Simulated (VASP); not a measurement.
Calculation: PBE GGA, VASP's PBE PAW potentials (set 64) (plane waves; VASP 6.6.1).

Input for VASP

### INCAR
```
# general
SYSTEM  = SrO
PREC    = Accurate
ENCUT   = 600
LREAL   = .FALSE.   # projection in real space or not
LASPH   = .TRUE.   # aspherical one-centre terms

# electronic loop
EDIFF   = 1E-7   # SCF stop (eV)
NELM    = 100
ALGO    = Normal   # blocked Davidson
LMAXMIX = 4   # l cut-off of mixed one-centre charges

# smearing
ISMEAR  = 0   # Gaussian
SIGMA   = 0.05   # width (eV)

# functional
GGA     = PE

# ions
ISIF    = 2   # forces and stress, cell fixed

# output
LWAVE   = .FALSE.
LCHARG  = .FALSE.
```

**POSCAR**
```
SrO
1
    0.0000000000     2.5893833231     2.5893833231
    2.6023952996     0.0000000000     2.5893833231
    2.6023952996     2.5893833231     0.0000000000
Sr O
1 1
Direct
  0.0000000000   0.0000000000   0.0000000000
  0.5000000000   0.5000000000   0.5000000000
```

File KPOINTS:
```
Automatic mesh
0
Gamma
8 8 8
0 0 0
```

POTCAR, in this order: Sr_sv O (PBE.64 set). Program: vasp_std.

Output

### OSZICAR
```
       N       E                     dE             d eps       ncg     rms          rms(c)
DAV:   1     0.857300814000E+02    0.85730E+02   -0.95805E+03  1416   0.146E+03
DAV:   2    -0.102104297373E+02   -0.95941E+02   -0.87541E+02  1956   0.263E+02
DAV:   3    -0.141412622156E+02   -0.39308E+01   -0.39004E+01  1864   0.524E+01
DAV:   4    -0.142522517714E+02   -0.11099E+00   -0.11091E+00  1988   0.769E+00
DAV:   5    -0.142536674812E+02   -0.14157E-02   -0.14157E-02  1828   0.761E-01    0.160E+01
DAV:   6    -0.121781593328E+02    0.20755E+01   -0.10593E+01  1652   0.242E+01    0.192E+01
DAV:   7    -0.120619720629E+02    0.11619E+00   -0.61888E-01  1780   0.698E+00    0.109E+01
DAV:   8    -0.120538800831E+02    0.80920E-02   -0.14015E-01  1496   0.420E+00    0.778E-01
DAV:   9    -0.120544860624E+02   -0.60598E-03   -0.13530E-02  2012   0.980E-01    0.219E-01
DAV:  10    -0.120551858221E+02   -0.69976E-03   -0.11210E-03  1508   0.344E-01    0.543E-02
DAV:  11    -0.120553040523E+02   -0.11823E-03   -0.19497E-04  1728   0.123E-01    0.431E-02
DAV:  12    -0.120553222652E+02   -0.18213E-04   -0.27733E-05  1500   0.528E-02    0.262E-02
DAV:  13    -0.120553205694E+02    0.16958E-05   -0.35848E-06  1824   0.228E-02    0.258E-03
DAV:  14    -0.120553204048E+02    0.16455E-06   -0.47596E-07  1628   0.662E-03    0.159E-03
DAV:  15    -0.120553203985E+02    0.63337E-08   -0.40429E-08  1044   0.200E-03
   1 F= -.12055320E+02 E0= -.12055320E+02  d E =-.103336E-20
```

OUTCAR:
```
------------------------ aborting loop because EDIFF is reached ----------------------------------------
  FORCE on cell =-STRESS in cart. coord.  units (eV):
  Direction    XX          YY          ZZ          XY          YZ          ZX
  --------------------------------------------------------------------------------------
  Total        0.0878437      0.2206808      0.2206808     -0.0000000      0.0000000      0.0000000
  in kB        4.0329722     10.1316281     10.1316281     -0.0000000      0.0000000      0.0000000
  external PRESSURE =       8.0987428 kB  Pullay stress =       0.0000000 kB
  volume of cell :       34.90
      direct lattice vectors                 reciprocal lattice vectors
     0.000000000  2.589383323  2.589383323    -0.192130688  0.193096169  0.193096169
     2.602395300  0.000000000  2.589383323     0.192130688 -0.193096169  0.193096169
     2.602395300  2.589383323  0.000000000     0.192130688  0.193096169 -0.193096169
  FREE ENERGIE OF THE ION-ELECTRON SYSTEM (eV)
  ---------------------------------------------------
  free  energy   TOTEN  =       -12.0553203985 eV

  energy  without entropy=      -12.0553203985  energy(sigma->0) =      -12.05532040
```
(Selected blocks of OUTCAR.)

The compound is SrO in the rock salt structure. This cell was strained or had an atom moved on purpose.
